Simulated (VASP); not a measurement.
Computed with PBE GGA, VASP's PBE PAW potentials (set 64) (plane waves; VASP).

Input for VASP

### POSCAR
```
LiCl
1
    0.0000000000     2.5700000000     2.5700000000
    2.5700000000     0.0000000000     2.5700000000
    2.5700000000     2.5700000000     0.0000000000
Li Cl
1 1
Direct
  0.0000000000   0.0000000000   0.0000000000
  0.5000000000   0.5000000000   0.5000000000
```

### INCAR
```
! general
SYSTEM = LiCl
PREC   = Accurate
ENCUT  = 520
LREAL  = .False.
LASPH  = .True.   ! aspherical one-centre terms
NELECT = 10.5

! electronic loop
EDIFF  = 1E-6   ! SCF stop (eV)
NELM   = 100   ! most electronic steps
ALGO   = Normal   ! blocked Davidson

! smearing
ISMEAR = 0
SIGMA  = 0.05   ! width (eV)

! functional
GGA    = PE   ! PBE

! ions
ISIF   = 2   ! forces and stress, cell fixed

! output
LWAVE  = .False.
LCHARG = .False.
```

**KPOINTS**
```
K-points
0
Gamma
8 8 8
0 0 0
```

POTCAR, in this order: Li_sv Cl (PBE.64 set). Program: vasp_std.

The cell is charged, with a uniform compensating background.

**Question.** Estimate the energy per atom (σ→0), pressure, band gap (on the k-mesh).

**Answer.** 
```json
{
 "energy per atom (σ→0)": "-1.806 eV/atom",
 "band gap (on the k-mesh)": "none (metal, semimetal or under 0.01 eV)",
 "pressure": "253.2 kbar"
}
```

### OSZICAR
```
...
DAV:   5    -0.371026749320E+01   -0.52066E-03   -0.52061E-03   675   0.597E-01    0.165E+01
DAV:   6    -0.361622924777E+01    0.94038E-01   -0.55056E-01   553   0.396E+00    0.892E+00
DAV:   7    -0.361417380095E+01    0.20554E-02   -0.31499E-02   749   0.133E+00    0.194E+00
DAV:   8    -0.361413425470E+01    0.39546E-04   -0.26610E-03   804   0.419E-01    0.124E-01
DAV:   9    -0.361414023822E+01   -0.59835E-05   -0.13941E-04   630   0.934E-02    0.248E-02
DAV:  10    -0.361415647102E+01   -0.16233E-04   -0.12559E-05   595   0.378E-02    0.906E-03
DAV:  11    -0.361415723130E+01   -0.76028E-06   -0.21712E-06   474   0.137E-02
   1 F= -.36141572E+01 E0= -.36124591E+01  d E =-.339624E-02
```

The compound is LiCl in the rock salt structure. The cell was not relaxed at this level. It holds half an electron more than neutral LiCl, which partly fills the conduction band: neutral LiCl is an insulator. The energy and pressure of such a charged cell depend on the background and on the zero of the average potential, so they are not those of real LiCl. The run is one of a series of settings (NELECT = 10.5 against the base run), some of them coarse on purpose.
